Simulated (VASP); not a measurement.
The cell holds one ZrSe₂ (1T layered) monolayer, with vacuum along c. Ionisation potential and electron affinity count from the cell's own band edges, surface states included.

Given:

```
ZrSe2
1.0
    3.73905     0.00000     0.00000
   -1.86952     3.23811     0.00000
    0.00000     0.00000    19.24255
Se Zr
2 1
Cartesian
  1.86952   1.07937   8.04278
  0.00000   2.15874  11.19977
  0.00000   0.00000   9.62127
```

The numbers are results of PBEsol GGA, VASP's PBE PAW potentials (set 64) (plane waves; VASP), not measurements. Run with 400 eV cut-off, 12×12×1 Γ-centred mesh, Gaussian smearing of 0.050 eV, potentials Se Zr_sv.

Predict its energy to cut it from the bulk, per area, ionisation potential, electron affinity, band gap (on the k-mesh).

| Item | Value |
|---|---|
| energy to cut it from the bulk, per area | 5.3 meV/Å² |
| ionisation potential | 5.53 eV |
| electron affinity | 5.20 eV |
| band gap (on the k-mesh) | 0.33 eV |

The cell is a sheet with vacuum, built from ZrSe2 (1T layered). PBEsol lacks long-range dispersion, which holds such layers together, so its energy to cut the sheet from the bulk is much too low.
